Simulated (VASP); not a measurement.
Level of theory: r2SCAN meta-GGA, VASP's PBE PAW potentials (set 64) (plane waves; VASP).

VASP ran on this input.

File KPOINTS:
```
Automatic
0
gamma
 10 10 10
0 0 0
```

### INCAR
```
# general
SYSTEM   =  Ni3Al
PREC     =  Accurate
ENCUT    =  400
LREAL    =  .False.   # projection in real space or not
LASPH    =  .True.

# electronic loop
EDIFF    =  1E-6
NELM     =  100   # most electronic steps
ALGO     =  Normal
LMAXMIX  =  4   # l cut-off of mixed one-centre charges
LMIXTAU  =  .True.

# smearing
ISMEAR   =  0   # Gaussian
SIGMA    =  0.05

# functional
METAGGA  =  R2SCAN

# spin
ISPIN    =  2   # spin-polarised
MAGMOM   =  4*0.0

# ions
ISIF     =  2

# output
LWAVE    =  .False.
LCHARG   =  .False.
LORBIT   =  11
```

POSCAR:
```
Ni3Al
1
    3.5234301114     0.0000000000     0.0000000000
    0.0000000000     3.5234301114     0.0000000000
    0.0000000000     0.0000000000     3.5234301114
Al Ni
1 3
Direct
  0.0000000000   0.0000000000   0.0000000000
  0.0000000000   0.5000000000   0.5000000000
  0.5000000000   0.0000000000   0.5000000000
  0.5000000000   0.5000000000   0.0000000000
```

POTCAR, in this order: Al Ni (PBE.64 set). Program: vasp_std.

Output

### OUTCAR
```
 ion  position               nearest neighbor table
   1  0.000  0.000  0.000-   2 2.49   3 2.49   4 2.49   2 2.49   3 2.49   2 2.49   4 2.49   2 2.49
                             3 2.49   4 2.49   3 2.49   4 2.49
   2  0.000  0.500  0.500-   1 2.49   3 2.49   4 2.49   1 2.49   4 2.49   1 2.49   3 2.49   1 2.49
                             3 2.49   4 2.49   4 2.49   3 2.49
   3  0.500  0.000  0.500-   1 2.49   2 2.49   4 2.49   1 2.49   4 2.49   2 2.49   4 2.49   4 2.49
                             1 2.49   2 2.49   1 2.49   2 2.49
   4  0.500  0.500  0.000-   1 2.49   2 2.49   3 2.49   2 2.49   3 2.49   1 2.49   3 2.49   3 2.49
                             1 2.49   2 2.49   2 2.49   1 2.49
  LATTYP: Found a simple cubic cell.
 ALAT       =     3.5234301114
 Subroutine PRICEL returns:
 Original cell was already a primitive cell.
 Subroutine GETGRP returns: Found 48 space group operations
The static configuration has the point symmetry O_h .
The dynamic configuration has the point symmetry O_h .
The overall configuration has the point symmetry O_h .
 Subroutine INISYM returns: Found 48 space group operations
 Subroutine IBZKPT returns following result:
 Found     56 irreducible k-points:

 Following reciprocal coordinates:
            Coordinates               Weight
  0.000000  0.000000  0.000000      1.000000
  0.100000  0.000000  0.000000      6.000000
  0.200000  0.000000  0.000000      6.000000
  0.300000  0.000000  0.000000      6.000000
  0.400000  0.000000  0.000000      6.000000
  0.500000  0.000000  0.000000      3.000000
  0.100000  0.100000  0.000000     12.000000
  0.200000  0.100000  0.000000     24.000000
  0.300000  0.100000  0.000000     24.000000
  0.400000  0.100000  0.000000     24.000000
  0.500000  0.100000  0.000000     12.000000
  0.200000  0.200000  0.000000     12.000000
  0.300000  0.200000  0.000000     24.000000
  0.400000  0.200000  0.000000     24.000000
  0.500000  0.200000  0.000000     12.000000
  0.300000  0.300000  0.000000     12.000000
  0.400000  0.300000  0.000000     24.000000
...
```

**OSZICAR**
```
       N       E                     dE             d eps       ncg     rms          rms(c)
DAV:   1     0.152010398897E+03    0.15201E+03   -0.12829E+04  4504   0.180E+03
DAV:   2    -0.428112393053E+02   -0.19482E+03   -0.18797E+03  4492   0.354E+02
DAV:   3    -0.522399761183E+02   -0.94287E+01   -0.87358E+01  4856   0.106E+02
DAV:   4    -0.524446313368E+02   -0.20466E+00   -0.20235E+00  5044   0.143E+01
DAV:   5    -0.524515332059E+02   -0.69019E-02   -0.68993E-02  5500   0.241E+00    0.203E+01
DAV:   6    -0.502288326501E+02    0.22227E+01   -0.87786E+01  4768   0.161E+02    0.227E+01
DAV:   7    -0.442407873369E+02    0.59880E+01   -0.22529E+01  4892   0.799E+01    0.243E+00
DAV:   8    -0.442640466974E+02   -0.23259E-01   -0.76396E-01  5152   0.962E+00    0.237E+00
DAV:   9    -0.442219576940E+02    0.42089E-01   -0.18356E-01  4860   0.695E+00    0.784E-01
DAV:  10    -0.442272018492E+02   -0.52442E-02   -0.19809E-02  5356   0.143E+00    0.347E-01
DAV:  11    -0.442289973540E+02   -0.17955E-02   -0.69252E-03  5368   0.106E+00    0.199E-01
DAV:  12    -0.442298509548E+02   -0.85360E-03   -0.12637E-03  5312   0.430E-01    0.527E-02
DAV:  13    -0.442298198133E+02    0.31142E-04   -0.51945E-05  5008   0.748E-02    0.689E-02
DAV:  14    -0.442298230733E+02   -0.32600E-05   -0.16076E-06  4020   0.118E-02    0.707E-02
DAV:  15    -0.442297445079E+02    0.78565E-04   -0.65349E-06  4936   0.295E-02    0.911E-02
DAV:  16    -0.442298599728E+02   -0.11546E-03   -0.18775E-05  4900   0.446E-02    0.167E-01
DAV:  17    -0.442298559641E+02    0.40086E-05   -0.38900E-05  5008   0.681E-02    0.132E-01
DAV:  18    -0.442298365417E+02    0.19422E-04   -0.27401E-04  4756   0.268E-01    0.288E-01
DAV:  19    -0.442298710673E+02   -0.34526E-04   -0.19185E-05  4692   0.653E-02    0.140E-01
DAV:  20    -0.442298782519E+02   -0.71845E-05   -0.40918E-06  4176   0.289E-02    0.414E-02
DAV:  21    -0.442298835082E+02   -0.52563E-05   -0.11229E-06  2472   0.134E-02    0.144E-02
DAV:  22    -0.442298835925E+02   -0.84346E-07   -0.29848E-07  2344   0.527E-03
   1 F= -.44229884E+02 E0= -.44226722E+02  d E =-.632363E-02  mag=    -0.0000
```

OUTCAR:
```
------------------------ aborting loop because EDIFF is reached ----------------------------------------
  FORCE on cell =-STRESS in cart. coord.  units (eV):
  Direction    XX          YY          ZZ          XY          YZ          ZX
  --------------------------------------------------------------------------------------
  Total       -0.1510459     -0.1510459     -0.1510459      0.0000000      0.0000000      0.0000000
  in kB       -5.5325136     -5.5325136     -5.5325136      0.0000000      0.0000000      0.0000000
  external PRESSURE =      -5.5325136 kB  Pullay stress =       0.0000000 kB
  volume of cell :       43.74
      direct lattice vectors                 reciprocal lattice vectors
     3.523430111  0.000000000  0.000000000     0.283814342  0.000000000  0.000000000
     0.000000000  3.523430111  0.000000000     0.000000000  0.283814342  0.000000000
     0.000000000  0.000000000  3.523430111     0.000000000  0.000000000  0.283814342
 POSITION                                       TOTAL-FORCE (eV/Angst)
 -----------------------------------------------------------------------------------
      0.00000      0.00000      0.00000         0.000000      0.000000      0.000000
      0.00000      1.76172      1.76172         0.000000      0.000000      0.000000
      1.76172      0.00000      1.76172         0.000000      0.000000      0.000000
      1.76172      1.76172      0.00000         0.000000      0.000000      0.000000
 -----------------------------------------------------------------------------------
    total drift:                                0.000000     -0.000000     -0.000000
  FREE ENERGIE OF THE ION-ELECTRON SYSTEM (eV)
  ---------------------------------------------------
  free  energy   TOTEN  =       -44.2298835925 eV

  energy  without entropy=      -44.2235599627  energy(sigma->0) =      -44.22672178

 total charge

# of ion       s       p       d       tot
------------------------------------------
    1        0.411   0.416   0.000   0.827
    2        0.521   0.567   8.399   9.487
    3        0.521   0.567   8.399   9.487
    4        0.521   0.567   8.399   9.487
--------------------------------------------------
tot          1.973   2.118  25.198  29.289

 magnetization (x)

# of ion       s       p       d       tot
------------------------------------------
    1       -0.000  -0.000   0.000  -0.000
    2        0.000  -0.000   0.000   0.000
    3        0.000  -0.000   0.000   0.000
    4        0.000  -0.000   0.000   0.000
--------------------------------------------------
tot         -0.000  -0.000   0.000   0.000
```
(Selected blocks of OUTCAR.)

The compound is Ni3Al in the L1_2 structure. The cell comes from an earlier relaxation, but a pressure of about -5.5 kB is left in this run, so it isn't exactly at the equilibrium volume for these settings and this state. Ni3Al is a weak ferromagnet, but here all moments start at zero, so the run stays in the non-magnetic state. Its zero moment doesn't show that this state is the lowest.
